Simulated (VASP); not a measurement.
# Which face does Al expose?, part 2 of 4

How do surface energy, work function and relaxation of Al depend on the face?

VASP 6.6.1; r2SCAN; plane waves and PAW (Al).

So far. Step 3 (The bulk reference, job self-consistent run, k-mesh …): The run ends at a pressure of -0.13 GPa.

**4. Surface relaxation, 7 atoms, face Al(111)**

System of this step: Al(111). The cell holds 7 atoms: 7 Al. Cell: a = 2.820 Å, b = 2.820 Å, c = 28.815 Å, α = 90.0°, β = 90.0°, γ = 60.0°. It derives from Al. 7 layers of fcc Al, cut at this functional's lattice. Vacuum lies along c.

All atoms relax at the fixed cell.

INCAR reads:

```
SYSTEM = Al
PREC = Normal
ENCUT = 320
EDIFF = 1E-05
NELM = 120
ISMEAR = 1
SIGMA = 0.15
LREAL = .FALSE.
ALGO = Normal
METAGGA = R2SCAN
LASPH = .TRUE.
NBANDS = 17
LORBIT = 11
LWAVE = .FALSE.
LCHARG = .FALSE.
KPAR = 4
IBRION = 2
NSW = 40
ISIF = 2
EDIFFG = -0.03
POTIM = 0.4
MAXMIX = 40
```

POSCAR reads:

```
Al
1.0
    2.8199425949      0.0000000000      0.0000000000
    1.4099712974      2.4421419244      0.0000000000
    0.0000000000      0.0000000000     28.8148409228
Al
7
Direct
    0.0000000000      0.0000000000      0.2602825400
    0.3333333300      0.3333333300      0.3401883600
    0.6666666700      0.6666666700      0.4200941800
    0.0000000000      0.0000000000      0.5000000000
    0.3333333300      0.3333333300      0.5799058200
    0.6666666700      0.6666666700      0.6598116400
    0.0000000000      0.0000000000      0.7397174600
```

KPOINTS reads:

```
Automatic mesh
0
Gamma
12 12 1
0 0 0
```

PAW data sets: Al (PBE family, release 64).

The run is started by

```sh
> mpirun -np 4 vasp_std
```

Log:

```text
[banner, memory and clock lines left out]
running    4 mpi-ranks, on    1 nodes
 distrk:  each k-point on    1 cores,    4 groups
 distr:  one band on    1 cores,    1 groups

 POSCAR found type information on POSCAR Al
 POSCAR found :  1 types and       7 ions
 [... a notice as in an earlier step ...]

 LDA part: xc-table for (None), standard interpolation
 POSCAR, INCAR and KPOINTS ok, starting setup
 FFT: planning ... GRIDC
 FFT: planning ... GRID_SOFT
 FFT: planning ... GRID
 WAVECAR not read
 entering main loop
       N       E                     dE             d eps       ncg     rms          rms(c)
DAV:   1     0.111194021412E+02    0.11119E+02   -0.54993E+03   646   0.630E+02
DAV:   2    -0.456152880061E+02   -0.56735E+02   -0.54853E+02   852   0.119E+02
DAV:   3    -0.482641811333E+02   -0.26489E+01   -0.25343E+01   913   0.245E+01
DAV:   4    -0.483503103805E+02   -0.86129E-01   -0.85968E-01  1043   0.507E+00
DAV:   5    -0.483519751573E+02   -0.16648E-02   -0.16645E-02  1016   0.666E-01    0.852E+00
DAV:   6    -0.473512842498E+02    0.10007E+01   -0.15439E+01   768   0.138E+01    0.529E+00
DAV:   7    -0.472448735843E+02    0.10641E+00   -0.26049E+01   828   0.187E+01    0.391E+00
DAV:   8    -0.463573326899E+02    0.88754E+00   -0.56551E+00   850   0.876E+00    0.109E+00
DAV:   9    -0.463621466339E+02   -0.48139E-02   -0.29574E-01   910   0.286E+00    0.539E-01
DAV:  10    -0.463580442417E+02    0.41024E-02   -0.27196E-02   822   0.912E-01    0.350E-01
DAV:  11    -0.463581707985E+02   -0.12656E-03   -0.25131E-03   894   0.307E-01    0.408E-01
DAV:  12    -0.463583935908E+02   -0.22279E-03   -0.43740E-04   910   0.113E-01    0.553E-01
DAV:  13    -0.463587822331E+02   -0.38864E-03   -0.31180E-03   761   0.241E-01    0.131E-01
DAV:  14    -0.463590773865E+02   -0.29515E-03   -0.48413E-04   855   0.996E-02    0.174E-01
DAV:  15    -0.463596901531E+02   -0.61277E-03   -0.77791E-04   720   0.992E-02    0.189E-01
DAV:  16    -0.463598795469E+02   -0.18939E-03   -0.81718E-05   693   0.457E-02    0.104E-01
DAV:  17    -0.463600374813E+02   -0.15793E-03   -0.12402E-04   803   0.450E-02    0.917E-02
DAV:  18    -0.463601993809E+02   -0.16190E-03   -0.42378E-05   656   0.292E-02    0.664E-02
DAV:  19    -0.463602999441E+02   -0.10056E-03   -0.14474E-05   602   0.187E-02    0.460E-02
DAV:  20    -0.463603678646E+02   -0.67921E-04   -0.25629E-05   633   0.222E-02    0.415E-02
DAV:  21    -0.463604125802E+02   -0.44716E-04   -0.70504E-06   506   0.154E-02    0.208E-02
DAV:  22    -0.463604355302E+02   -0.22950E-04   -0.39137E-06   457   0.137E-02    0.241E-02
DAV:  23    -0.463604430392E+02   -0.75090E-05   -0.27398E-06   467   0.103E-02
   1 F= -.46360443E+02 E0= -.46362198E+02  d E =-.463604E+02
 curvature:   0.00 expect dE= 0.000E+00 dE for cont linesearch  0.000E+00
 trial: gam= 0.00000 g(F)=  0.246E-02 g(S)=  0.000E+00 ort = 0.000E+00 (trialstep = 0.100E+01)
 search vector abs. value=  0.246E-02
 bond charge predicted
       N       E                     dE             d eps       ncg     rms          rms(c)
DAV:   1    -0.463624308132E+02   -0.19953E-02   -0.20236E-02   677   0.760E-01    0.702E-02
DAV:   2    -0.463623830419E+02    0.47771E-04   -0.12205E-03   714   0.206E-01    0.111E-01
DAV:   3    -0.463623946826E+02   -0.11641E-04   -0.10463E-04   881   0.552E-02    0.477E-02
DAV:   4    -0.463624009123E+02   -0.62297E-05   -0.16121E-05   532   0.241E-02
   2 F= -.46362401E+02 E0= -.46364204E+02  d E =-.195787E-02
 trial-energy change:   -0.001958  1 .order   -0.001956   -0.002460   -0.001452
 step:   2.4406(harm=  2.4406)  dis= 0.01352  next Energy=   -46.363445 (dE=-0.300E-02)
 bond charge predicted
       N       E                     dE             d eps       ncg     rms          rms(c)
DAV:   1    -0.463634606116E+02   -0.10659E-02   -0.41498E-02   706   0.109E+00    0.128E-01
DAV:   2    -0.463634116407E+02    0.48971E-04   -0.25338E-03   701   0.293E-01    0.690E-02
DAV:   3    -0.463634205877E+02   -0.89471E-05   -0.13215E-04   873   0.691E-02    0.360E-02
DAV:   4    -0.463634229358E+02   -0.23481E-05   -0.36667E-06   451   0.135E-02
   3 F= -.46363423E+02 E0= -.46365224E+02  d E =-.297990E-02
 curvature:  -1.22 expect dE=-0.339E-04 dE for cont linesearch -0.413E-06
 trial: gam= 0.02302 g(F)=  0.278E-04 g(S)=  0.000E+00 ort =-0.289E-04 (trialstep = 0.129E+01)
 search vector abs. value=  0.277E-04
 reached required accuracy - stopping structural energy minimisation
```

It took 34 s on 4 MPI ranks of AMD EPYC 7R13 (Zen 3), shared host; peak memory 0.57 GiB.

OUTCAR, selected parts (step 4):

```text
  LATTYP: Found a hexagonal cell.
 ALAT       =     2.8199425949
 C/A-ratio  =    10.2182367028

 Subroutine GETGRP returns: Found 12 space group operations
 (whereof 12 operations were pure point group operations)

The static configuration has the point symmetry D_3d.

 Found     19 irreducible k-points:

   k-points           NKPTS =     19   k-points in BZ     NKDIM =     19   number of bands    NBANDS=     17

   dimension x,y,z NGX =    12 NGY =   12 NGZ =  126
   dimension x,y,z NGXF=    24 NGYF=   24 NGZF=  252

   ENCUT  =  320.0 eV  23.52 Ry    4.85 a.u.   4.11  4.11 42.03*2*pi/ulx,y,z

   NELECT =      21.0000    total number of electrons

 E-fermi :   2.9054

 k-point     1 :       0.0000    0.0000    0.0000
  band No.  band energies     occupation
    ...
      6      -4.4453      2.00000
      7      -2.7563      2.00000
      8      -1.3296      2.00000
      9       0.7596      2.00000
     10       2.7802      1.99694
     11       4.7286     -0.00000
     12       6.3376      0.00000
     13       6.9396      0.00000
     14       8.0669      0.00000
     15       8.0940      0.00000
    ...

 k-point     2 :       0.0833    0.0000    0.0000
  band No.  band energies     occupation
    ...
      6      -4.2672      2.00000
      7      -2.5788      2.00000
      8      -1.1575      2.00000
      9       0.9300      2.00000
     10       2.9467      0.55318
     11       4.8911     -0.00000
     12       6.5004      0.00000
     13       7.1107      0.00000
     14       8.2252      0.00000
     15       8.2574      0.00000
    ...

  Total       -1.1738609     -1.1738609      0.0846201      0.0000000      0.0000000     -0.0000000
  in kB       -9.4776315     -9.4776315      0.6832138      0.0000000      0.0000000     -0.0000000
  external PRESSURE =      -6.0906831 kB  Pullay stress =       0.0000000 kB

  energy-cutoff  :      320.00
  volume of cell :      198.44
      direct lattice vectors                 reciprocal lattice vectors
     2.819942595  0.000000000  0.000000000     0.354617148 -0.204738306  0.000000000
     1.409971297  2.442141924  0.000000000     0.000000000  0.409476611  0.000000000
     0.000000000  0.000000000 28.814840923     0.000000000  0.000000000  0.034704339

 POSITION                                       TOTAL-FORCE (eV/Angst)
 -----------------------------------------------------------------------------------
      0.00000      0.00000      7.49253        -0.000000     -0.000000     -0.004738
      1.40997      0.81405      9.81600         0.000000     -0.000000      0.003630
      2.81994      1.62809     12.09830         0.000000     -0.000000      0.018005
      0.00000      0.00000     14.40742        -0.000000      0.000000      0.000000
      1.40997      0.81405     16.71654        -0.000000      0.000000     -0.018005
      2.81994      1.62809     18.99885         0.000000     -0.000000     -0.003630
      0.00000      0.00000     21.32231         0.000000      0.000000      0.004738
 -----------------------------------------------------------------------------------
    total drift:                                0.000000      0.000000      0.000000

  FREE ENERGIE OF THE ION-ELECTRON SYSTEM (eV)
  ---------------------------------------------------
  free  energy   TOTEN  =       -46.3634229358 eV

  energy  without entropy=      -46.3688262173  energy(sigma->0) =      -46.36522403

 total charge
# of ion       s       p       d       tot
------------------------------------------
    1        0.441   0.339   0.000   0.779
    2        0.419   0.374   0.000   0.792
    3        0.421   0.371   0.000   0.792
    4        0.423   0.368   0.000   0.791
    5        0.421   0.371   0.000   0.792
    6        0.419   0.374   0.000   0.792
    7        0.441   0.339   0.000   0.779
--------------------------------------------------
tot          2.984   2.534   0.000   5.518

[... 1 part as in an earlier step ...]

[... 7 further parts left out ...]
```

The run keeps the 12 symmetry operations of its start, so it cannot find a distortion of lower symmetry.

Relaxation path:

```tsv
step	energy less that of the first step (eV)	largest force (eV/Å)
1	0.0000	0.1436
2	-0.0020	0.0871
3	-0.0030	0.0180
```

The atoms that moved most (Å):

```tsv
atom	dx	dy	dz	length
Al6	0.000	0.000	-0.014	0.014
Al2	0.000	0.000	0.014	0.014
Al1	0.000	0.000	-0.007	0.007
Al7	0.000	0.000	0.007	0.007
Al5	0.000	0.000	0.007	0.007
Al3	0.000	0.000	-0.007	0.007
```

The relaxed structure:

```xyz
7
Lattice="2.8199 0.0000 0.0000 1.4100 2.4421 0.0000 0.0000 0.0000 28.8148" Properties=species:S:1:pos:R:3
Al    0.0000    0.0000    7.4925
Al    1.4100    0.8140    9.8160
Al    2.8199    1.6281   12.0983
Al    0.0000    0.0000   14.4074
Al    1.4100    0.8140   16.7165
Al    2.8199    1.6281   18.9988
Al    0.0000    0.0000   21.3223
```

This step gave:

```yaml
electronic_cycles: 31
electrons: 21
free_energy_toten: -46.36 eV
energy_at_zero_smearing: -46.37 eV
fermi_energy: 2.905 eV
```

The run ended after 3 ionic steps, 0.003 eV below its first step, once the forces on the free atoms met EDIFFG = -0.03.

**5. Vacuum level and density of states, 7 atoms, face Al(111)**

A static run writes the electrostatic potential without exchange and correlation (LVHAR), which is flat in the vacuum and gives the level to count from. The dipole correction cancels the field that unlike faces would set up across the vacuum.

INCAR reads:

```
SYSTEM = Al
PREC = Normal
ENCUT = 320
EDIFF = 1E-06
NELM = 120
ISMEAR = 1
SIGMA = 0.15
LREAL = .FALSE.
ALGO = Normal
METAGGA = R2SCAN
LASPH = .TRUE.
NBANDS = 17
LORBIT = 11
LWAVE = .FALSE.
LCHARG = .TRUE.
KPAR = 4
IDIPOL = 3
LDIPOL = .TRUE.
DIPOL = 0.5 0.5 0.5
LVHAR = .TRUE.
LVACPOTAV = .TRUE.
NEDOS = 1500
```

POSCAR reads:

```
Al
1.0
    2.8199425949      0.0000000000      0.0000000000
    1.4099712974      2.4421419244      0.0000000000
    0.0000000000      0.0000000000     28.8148409228
Al
7
Direct
    0.0000000000      0.0000000000      0.2600233881
    0.3333333300      0.3333333300      0.3406576417
    0.6666666700      0.6666666700      0.4198634633
    0.0000000000      0.0000000000      0.5000000000
    0.3333333300      0.3333333300      0.5801365367
    0.6666666700      0.6666666700      0.6593423583
    0.0000000000      0.0000000000      0.7399766119
```

KPOINTS is that of step 4.

The run is started by

```sh
> mpirun -np 4 vasp_std
```

Log:

```text
[... set-up lines as in an earlier step ...]
 entering main loop
       N       E                     dE             d eps       ncg     rms          rms(c)
DAV:   1     0.110316435947E+02    0.11032E+02   -0.54982E+03   646   0.630E+02
DAV:   2    -0.456259838645E+02   -0.56658E+02   -0.54776E+02   853   0.119E+02
DAV:   3    -0.482725490022E+02   -0.26466E+01   -0.25280E+01   897   0.245E+01
DAV:   4    -0.483594567874E+02   -0.86908E-01   -0.86729E-01  1067   0.509E+00
DAV:   5    -0.483611243107E+02   -0.16675E-02   -0.16673E-02  1016   0.665E-01    0.851E+00
DAV:   6    -0.473906923251E+02    0.97043E+00   -0.16112E+01   767   0.141E+01    0.530E+00
DAV:   7    -0.472183264586E+02    0.17237E+00   -0.26149E+01   844   0.189E+01    0.391E+00
DAV:   8    -0.463599598900E+02    0.85837E+00   -0.55586E+00   851   0.870E+00    0.110E+00
DAV:   9    -0.463651554512E+02   -0.51956E-02   -0.29058E-01   902   0.285E+00    0.536E-01
DAV:  10    -0.463611957753E+02    0.39597E-02   -0.25184E-02   838   0.877E-01    0.355E-01
DAV:  11    -0.463611970149E+02   -0.12395E-05   -0.22120E-03   910   0.292E-01    0.413E-01
DAV:  12    -0.463613379943E+02   -0.14098E-03   -0.26824E-04   933   0.894E-02    0.534E-01
DAV:  13    -0.463617410496E+02   -0.40306E-03   -0.30443E-03   746   0.238E-01    0.127E-01
DAV:  14    -0.463620227005E+02   -0.28165E-03   -0.40205E-04   847   0.909E-02    0.170E-01
DAV:  15    -0.463626736098E+02   -0.65091E-03   -0.86444E-04   710   0.994E-02    0.182E-01
DAV:  16    -0.463628456245E+02   -0.17201E-03   -0.64635E-05   788   0.396E-02    0.968E-02
DAV:  17    -0.463630159056E+02   -0.17028E-03   -0.12698E-04   793   0.461E-02    0.940E-02
DAV:  18    -0.463631594104E+02   -0.14350E-03   -0.39682E-05   747   0.299E-02    0.697E-02
DAV:  19    -0.463632919185E+02   -0.13251E-03   -0.25994E-05   723   0.245E-02    0.515E-02
DAV:  20    -0.463633381482E+02   -0.46230E-04   -0.17021E-05   778   0.178E-02    0.383E-02
DAV:  21    -0.463633948112E+02   -0.56663E-04   -0.99350E-06   710   0.179E-02    0.308E-02
DAV:  22    -0.463634107893E+02   -0.15978E-04   -0.28368E-06   605   0.106E-02    0.315E-02
DAV:  23    -0.463634208962E+02   -0.10107E-04   -0.33142E-06   629   0.114E-02    0.626E-03
DAV:  24    -0.463634240829E+02   -0.31867E-05   -0.96037E-07   507   0.759E-03    0.653E-03
DAV:  25    -0.463634269684E+02   -0.28855E-05   -0.31639E-07   475   0.460E-03    0.478E-03
DAV:  26    -0.463634262241E+02    0.74433E-06   -0.21495E-07   442   0.435E-03
 -----------------------------------------------------------------------------
|                                                                             |
|           W    W    AA    RRRRR   N    N  II  N    N   GGGG   !!!           |
|           W    W   A  A   R    R  NN   N  II  NN   N  G    G  !!!           |
|           W    W  A    A  R    R  N N  N  II  N N  N  G       !!!           |
|           W WW W  AAAAAA  RRRRR   N  N N  II  N  N N  G  GGG   !            |
|           WW  WW  A    A  R   R   N   NN  II  N   NN  G    G                |
|           W    W  A    A  R    R  N    N  II  N    N   GGGG   !!!           |
|                                                                             |
|     Did not find any points to average over, which means that no vacuum     |
|     field-free region was found. Please increase the size of  your cell     |
|     in the dimension of the dipole correction to obtain accurate            |
|     workfunction values.                                                    |
|                                                                             |
 -----------------------------------------------------------------------------

   1 F= -.46363426E+02 E0= -.46365227E+02  d E =0.540139E-02
```

Wall time 27 s (4 MPI ranks); peak memory 0.54 GiB.

Parts of OUTCAR (step 5):

```text
   NELECT =      21.0000    total number of electrons

 dipolmoment           0.000000      0.000000     -0.000000 electrons x Angstroem

 E-fermi :   2.9056

 k-point     1 :       0.0000    0.0000    0.0000
  band No.  band energies     occupation
    ...
      6      -4.4450      2.00000
      7      -2.7561      2.00000
      8      -1.3294      2.00000
      9       0.7598      2.00000
     10       2.7803      1.99702
     11       4.7284     -0.00000
     12       6.3346      0.00000
     13       6.9413      0.00000
     14       8.0558      0.00000
     15       8.1111      0.00000
    ...

  Total       -1.1738759     -1.1738759      0.0835903      0.0000000     -0.0000000      0.0000000
  in kB       -9.4777531     -9.4777531      0.6748994      0.0000000     -0.0000000      0.0000000
  external PRESSURE =      -6.0935356 kB  Pullay stress =       0.0000000 kB

 POSITION                                       TOTAL-FORCE (eV/Angst)
 -----------------------------------------------------------------------------------
      0.00000      0.00000      7.49253         0.000000     -0.000000     -0.004464
      1.40997      0.81405      9.81600         0.000000      0.000000      0.003896
      2.81994      1.62809     12.09830        -0.000000     -0.000000      0.017739
      0.00000      0.00000     14.40742        -0.000000     -0.000000      0.000000
      1.40997      0.81405     16.71654         0.000000      0.000000     -0.017739
      2.81994      1.62809     18.99885        -0.000000     -0.000000     -0.003896
      0.00000      0.00000     21.32231        -0.000000      0.000000      0.004464
 -----------------------------------------------------------------------------------
    total drift:                               -0.000000      0.000000     -0.000000

  FREE ENERGIE OF THE ION-ELECTRON SYSTEM (eV)
  ---------------------------------------------------
  free  energy   TOTEN  =       -46.3634262241 eV

  energy  without entropy=      -46.3688276180  energy(sigma->0) =      -46.36522669

 vacuum level on the upper side and lower side of the slab         7.017         7.017

[... 8 parts as in an earlier step ...]

[... 9 further parts left out ...]
```

Numbers from this step:

| Quantity | Value |
| --- | --- |
| electronic cycles | 26 |
| Fermi energy | 2.906 eV |
| dipole moment | 0, 0, 0 e·Å |
| vacuum levels | 7.017, 7.017 eV |
| work functions of the upper and lower face | 4.111, 4.111 eV |

The planar average of the electrostatic potential oscillates, so the rows of the table below give means over windows of 2.29 Å about each position, cut where the curve ends. Its maxima inside the range that stand out by 2 % of the span (Å: eV): 8.7: -0.571, 11.0: -0.745, 13.3: -0.625, 15.6: -0.625, 17.8: -0.745, 20.1: -0.571. Its minima: 7.5: -18.5, 9.8: -18.7, 12.1: -18.6, 14.4: -18.6, 16.7: -18.6, 19.0: -18.7, 21.3: -18.5.

Zero at the Fermi level. Planar average of the electrostatic potential against height; means over each step:

```tsv
height (Å)	planar average of the electrostatic potential (eV)
1.15	4.11
3.44	4.11
5.72	2.28
8.02	-8.28
10.30	-8.42
12.59	-8.33
14.88	-8.31
17.18	-8.40
19.46	-8.32
21.75	-7.44
24.04	3.94
26.34	4.11
28.62	4.11
```

Density of states in the PAW spheres, an atom over height of the layer and energy from the Fermi level.

Values in states/eV, 22 rows by 7 columns, each cell a mean:
```
0.103 0.081 0.067 0.066 0.067 0.081 0.103
0.100 0.086 0.087 0.093 0.087 0.086 0.100
0.099 0.092 0.079 0.084 0.079 0.092 0.099
0.133 0.120 0.132 0.115 0.132 0.120 0.133
0.070 0.070 0.066 0.063 0.066 0.070 0.070
0.111 0.082 0.090 0.082 0.090 0.082 0.111
0.059 0.051 0.052 0.067 0.052 0.051 0.059
0.118 0.117 0.113 0.133 0.113 0.117 0.118
0.070 0.086 0.078 0.056 0.078 0.086 0.070
0.085 0.089 0.103 0.096 0.103 0.089 0.085
0.096 0.079 0.096 0.091 0.096 0.079 0.096
0.100 0.094 0.069 0.080 0.069 0.094 0.100
0.087 0.080 0.070 0.096 0.070 0.080 0.087
0.054 0.063 0.064 0.036 0.064 0.063 0.054
0.116 0.110 0.122 0.103 0.122 0.110 0.116
0.067 0.058 0.067 0.088 0.067 0.058 0.067
0.060 0.068 0.039 0.057 0.039 0.068 0.060
0.072 0.065 0.078 0.068 0.078 0.065 0.072
0.078 0.076 0.078 0.056 0.078 0.076 0.078
0.062 0.071 0.070 0.084 0.070 0.071 0.062
0.070 0.048 0.052 0.074 0.052 0.048 0.070
0.044 0.049 0.045 0.025 0.045 0.049 0.044
```
Columns: height of the layer (Å) from 7.5 to 21.3; rows upwards: energy from the Fermi level (eV) from -7.9 to 0.5.

Valence density in the ca plane at fractional y = 0.000, with atoms of Al within 0.2 Å of it. It is the smooth field of the valence electrons, not physical close to the nuclei.

Ten even steps from '0' (0.00 e/Å³) to '9' (0.22 e/Å³), each cell a mean:
```
76667999996226999997666899999522553100000000
87778999998778999998777899999877753100000000
99899999889999889999989999888999752100000000
99999998888998788999999998887899742100000000
99999998889998888999999999888899742100000000
98889999889889889999888999988888752100000000
87678999997447999998767899999744653100000000
76567899995116999987656789999501553100000000
```
Columns run along c (16.0 Å, from fractional 0.36 to 0.91 of the cell), rows up along a (2.8 Å). Atoms in or near the plane, at fractional coordinates: Al at (0.50, 0.00), Al at (0.74, 0.00).

The map of layer states is cut here 0.5 eV above the Fermi level, so it leaves out the states above that.

The vacuum level lies 4.11 eV above the Fermi level at the upper face; both faces agree, as the slab has next to no dipole.

The program found no field-free point at its default tolerance, but its printed level agrees with the flat part of the planar average.

On this mesh the fine structure of the density of states is sampling noise, and high empty states may be cut by the number of bands.

[end of part 2 of 4]

[Lines on the potential files, build, host, timing and source positions are cut from VASP's logs without a mark.]

[Logs are printed without paths, hosts, clocks, repeated set-up lines and the standing remarks that a program may print on its own settings, such as how far it seeks lower states.]

[Hosts, paths, dates, database ids (printed as entryN), source tags and the programs' standing remarks are cut or masked in the printed files.]

[Runs that stopped without an error message from VASP are left out.]

[In band tables of VASP the shares of atoms and orbitals are scaled to a sum of 1 inside the atoms' spheres.]
